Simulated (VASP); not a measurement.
Level of theory: LDA (Ceperley-Alder, Perdew-Zunger), VASP's LDA PAW potentials (set 64) (plane waves; VASP 6.6.1).

Input for VASP

File KPOINTS:
```
Automatic mesh
0
Gamma
11 11 9
0 0 0
```

File POSCAR:
```
HfB2
1
    1.5346780287    -2.6581405431     0.0000000000
    1.5346780287     2.6581405431     0.0000000000
    0.0000000000    -0.0000000000     3.3894734987
Hf B
1 2
Direct
  0.0000000000   1.0000000000   0.0000000000
  0.3333330000   0.6666670000   0.5000000000
  0.6666670000   0.3333330000   0.5000000000
```

### INCAR
```
SYSTEM = HfB2
PREC = Accurate; ENCUT = 620; LREAL = .FALSE.
LASPH = .TRUE.
EDIFF = 1E-6; NELM = 100; ALGO = Normal
LMAXMIX = 6
ISMEAR = 1; SIGMA = 0.1
IBRION = 2; NSW = 40; ISIF = 3
EDIFFG = -0.02; PSTRESS = 100
LWAVE = .FALSE.; LCHARG = .FALSE.
```

POTCAR, in this order: Hf_pv B (LDA.64 set). Program: vasp_std.

Unless said otherwise, spin-orbit coupling is left out, though it shifts the bands of the heavy elements here.

Problem. Predict the energy per atom (σ→0), band gap (on the k-mesh).

Solution. 
- energy per atom (σ→0): -9.644 eV/atom
- band gap (on the k-mesh): none (metal, semimetal or under 0.01 eV)

OSZICAR:
```
...
DAV:   7    -0.290160427276E+02    0.53607E-01   -0.17591E+00  2388   0.936E+00    0.122E+01
DAV:   8    -0.289360460584E+02    0.79997E-01   -0.53689E-01  2244   0.532E+00    0.205E+00
DAV:   9    -0.289311027580E+02    0.49433E-02   -0.35739E-02  2220   0.152E+00    0.349E-01
DAV:  10    -0.289310227252E+02    0.80033E-04   -0.94917E-04  2360   0.279E-01    0.372E-01
DAV:  11    -0.289310195341E+02    0.31912E-05   -0.92381E-05  2320   0.762E-02    0.158E-01
DAV:  12    -0.289310169646E+02    0.25695E-05   -0.87464E-06  2336   0.251E-02    0.370E-02
DAV:  13    -0.289310169618E+02    0.28026E-08   -0.26404E-07  1296   0.512E-03
   1 F= -.27204993E+02 E0= -.27204958E+02  d E =-.272050E+02
```

The compound is HfB2 in the AlB2 type structure. It was relaxed first under an external pressure of 10 GPa. F and E0 in the last line of OSZICAR include the pressure-volume term; the energy per atom above doesn't.
